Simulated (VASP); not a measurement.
Output of a VASP run:

OSZICAR:
```
       N       E                     dE             d eps       ncg     rms          rms(c)
DAV:   1     0.109872916524E+04    0.10987E+04   -0.37956E+04  1328   0.139E+03
DAV:   2     0.121193630096E+03   -0.97754E+03   -0.94302E+03  1424   0.456E+02
DAV:   3    -0.810785053685E+02   -0.20227E+03   -0.19956E+03  1792   0.226E+02
DAV:   4    -0.957368606894E+02   -0.14658E+02   -0.14616E+02  1880   0.661E+01
DAV:   5    -0.972729151922E+02   -0.15361E+01   -0.15356E+01  2240   0.159E+01    0.343E+01
DAV:   6    -0.758544026993E+02    0.21419E+02   -0.15451E+02  1816   0.747E+01    0.222E+01
DAV:   7    -0.772787455406E+02   -0.14243E+01   -0.59330E+01  1920   0.517E+01    0.125E+01
DAV:   8    -0.747300440142E+02    0.25487E+01   -0.10216E+01  1784   0.204E+01    0.864E+00
DAV:   9    -0.757843038482E+02   -0.10543E+01   -0.82807E+00  2008   0.233E+01    0.132E+01
DAV:  10    -0.737656713009E+02    0.20186E+01   -0.51819E+00  1960   0.982E+00    0.862E+00
DAV:  11    -0.731996052728E+02    0.56607E+00   -0.11073E+00  1888   0.536E+00    0.282E+00
DAV:  12    -0.731951007830E+02    0.45045E-02   -0.18525E-01  1808   0.301E+00    0.151E+00
DAV:  13    -0.731867201605E+02    0.83806E-02   -0.78600E-02  1920   0.160E+00    0.626E-01
DAV:  14    -0.731841245361E+02    0.25956E-02   -0.14288E-02  1936   0.902E-01    0.497E-01
DAV:  15    -0.731822996355E+02    0.18249E-02   -0.25450E-03  1688   0.291E-01    0.357E-01
DAV:  16    -0.731827849951E+02   -0.48536E-03   -0.17905E-03  1720   0.290E-01    0.480E-01
DAV:  17    -0.731814015875E+02    0.13834E-02   -0.39936E-03  1720   0.312E-01    0.172E-01
DAV:  18    -0.731815912043E+02   -0.18962E-03   -0.78128E-04  1768   0.175E-01    0.172E-01
DAV:  19    -0.731817215532E+02   -0.13035E-03   -0.51220E-04  1776   0.161E-01    0.180E-01
DAV:  20    -0.731817499887E+02   -0.28436E-04   -0.50126E-04  1760   0.154E-01    0.145E-01
DAV:  21    -0.731815814564E+02    0.16853E-03   -0.13648E-04  1704   0.720E-02    0.245E-02
DAV:  22    -0.731817299574E+02   -0.14850E-03   -0.15327E-04  1712   0.682E-02    0.843E-02
DAV:  23    -0.731818045971E+02   -0.74640E-04   -0.72297E-05  1768   0.655E-02    0.210E-02
DAV:  24    -0.731819418818E+02   -0.13728E-03   -0.27452E-05  1624   0.324E-02    0.280E-02
DAV:  25    -0.731820376810E+02   -0.95799E-04   -0.13969E-05  1528   0.204E-02    0.121E-02
DAV:  26    -0.731821130718E+02   -0.75391E-04   -0.69338E-06  1248   0.130E-02    0.870E-03
DAV:  27    -0.731821449982E+02   -0.31926E-04   -0.23762E-06  1072   0.796E-03    0.150E-02
DAV:  28    -0.731821650425E+02   -0.20044E-04   -0.16854E-06   992   0.811E-03    0.550E-03
DAV:  29    -0.731821729617E+02   -0.79192E-05   -0.81171E-07   928   0.485E-03    0.228E-03
DAV:  30    -0.731821763323E+02   -0.33705E-05   -0.27565E-07   864   0.366E-03    0.206E-03
DAV:  31    -0.731821785848E+02   -0.22526E-05   -0.23049E-07   896   0.256E-03    0.103E-03
DAV:  32    -0.731821789960E+02   -0.41118E-06   -0.72566E-08   848   0.185E-03
   1 F= -.73182179E+02 E0= -.73175819E+02  d E =-.127204E-01  mag=     0.0000    -0.0000     0.0000
```

OUTCAR:
```
------------------------ aborting loop because EDIFF is reached ----------------------------------------
  FORCE on cell =-STRESS in cart. coord.  units (eV):
  Direction    XX          YY          ZZ          XY          YZ          ZX
  --------------------------------------------------------------------------------------
  Total      -11.4036873    -11.4036873     -1.3036829      0.0000000      0.0000000      0.0000000
  in kB      -56.3446547    -56.3446547     -6.4413872      0.0000000      0.0000000      0.0000000
  external PRESSURE =     -39.7102322 kB  Pullay stress =       0.0000000 kB
  volume of cell :      324.27
      direct lattice vectors                 reciprocal lattice vectors
     3.958890000  0.000000000  0.000000000     0.252596056  0.000000000  0.000000000
     0.000000000  3.958890000  0.000000000     0.000000000  0.252596056  0.000000000
     0.000000000  0.000000000 20.689800000     0.000000000  0.000000000  0.048332995
 POSITION                                       TOTAL-FORCE (eV/Angst)
 -----------------------------------------------------------------------------------
      1.97944      1.97944      9.23270        -0.000000      0.000000      2.025538
      1.97944      1.97944     13.38270        -0.000000     -0.000000      1.570387
      0.00000      0.00000      7.00000        -0.000000     -0.000000      0.767856
      0.00000      0.00000     11.15000        -0.000000     -0.000000      1.617791
      1.97944      1.97944      7.46480        -0.000000     -0.000000     -1.831726
      0.00000      1.97944      9.53980        -0.000000     -0.000000     -0.745000
      1.97944      0.00000      9.53980        -0.000000     -0.000000     -0.745000
      1.97944      1.97944     11.61480        -0.000000      0.000000     -1.911994
      0.00000      1.97944     13.68980         0.000000     -0.000000     -0.373926
      1.97944      0.00000     13.68980        -0.000000     -0.000000     -0.373926
 -----------------------------------------------------------------------------------
    total drift:                                0.000000      0.000000      0.000761
  FREE ENERGIE OF THE ION-ELECTRON SYSTEM (eV)
  ---------------------------------------------------
  free  energy   TOTEN  =       -73.1821789960 eV

  energy  without entropy=      -73.1694586193  energy(sigma->0) =      -73.17581881

 total charge

# of ion       s       p       d       tot
------------------------------------------
    1        2.222   6.270   1.781  10.273
    2        2.218   6.248   1.782  10.247
    3        1.464   0.461   9.828  11.752
    4        1.520   0.367   9.870  11.757
    5        1.618   3.383   0.000   5.000
    6        1.599   3.444   0.000   5.043
    7        1.599   3.444   0.000   5.043
    8        1.603   3.448   0.000   5.051
    9        1.602   3.356   0.000   4.958
   10        1.602   3.356   0.000   4.958
--------------------------------------------------
tot         17.046  33.777  23.261  74.084

 magnetization (x)

# of ion       s       p       d       tot
------------------------------------------
    1        0.000   0.000   0.000   0.000
    2        0.000   0.000   0.000   0.000
    3       -0.000   0.000  -0.000  -0.000
    4        0.000   0.000   0.000   0.000
    5        0.000  -0.000   0.000  -0.000
    6        0.000   0.000   0.000   0.000
    7       -0.000   0.000   0.000  -0.000
    8        0.000   0.000   0.000   0.000
    9       -0.000  -0.000   0.000  -0.000
   10        0.000  -0.000   0.000  -0.000
--------------------------------------------------
tot         -0.000  -0.000  -0.000  -0.000

 magnetization (y)

# of ion       s       p       d       tot
------------------------------------------
...
```
(Selected blocks of OUTCAR.)

### POSCAR
```
PbTiO3
1
    3.9588900000     0.0000000000     0.0000000000
    0.0000000000     3.9588900000     0.0000000000
    0.0000000000     0.0000000000    20.6898000000
Ti Pb O
2 2 6
Direct
  0.5000000000   0.5000000000   0.4462440000
  0.5000000000   0.5000000000   0.6468260000
  0.0000000000   0.0000000000   0.3383310000
  0.0000000000   0.0000000000   0.5389130000
  0.5000000000   0.5000000000   0.3607960000
  0.0000000000   0.5000000000   0.4610870000
  0.5000000000   0.0000000000   0.4610870000
  0.5000000000   0.5000000000   0.5613780000
  0.0000000000   0.5000000000   0.6616690000
  0.5000000000   0.0000000000   0.6616690000
```

Problem. Reconstruct the remaining input files.

Solution. This is not unique; one that fits is the input of the run itself, PBE GGA with spin-orbit coupling, plane waves, VASP's PBE PAW potentials (set 64).

INCAR:
```
SYSTEM  =  PbTiO3
PREC  =  Accurate; ENCUT  =  400; LREAL  =  .FALSE.
LASPH  =  .TRUE.
EDIFF  =  1E-6; NELM  =  100; ALGO  =  Normal
LMAXMIX  =  4
ISMEAR  =  0; SIGMA  =  0.05
GGA  =  PE; GGA_COMPAT  =  .FALSE.
MAGMOM  =  30*0.0; LSORBIT  =  .TRUE.; LNONCOLLINEAR  =  .TRUE.
ISIF  =  2
LWAVE  =  .FALSE.; LCHARG  =  .FALSE.; LORBIT  =  11
```

KPOINTS:
```
Automatic mesh
0
gamma
  5 5 1
0 0 0
```

POTCAR, in this order: Ti_sv Pb_d O (PBE.64 set). Program: vasp_ncl.

At this cut-off the stress carries a Pulay error, which pulls relaxed volumes low. The cell holds a wide vacuum, so values per volume refer to the whole cell.

The cell is a sheet with vacuum, built from a generated structure.
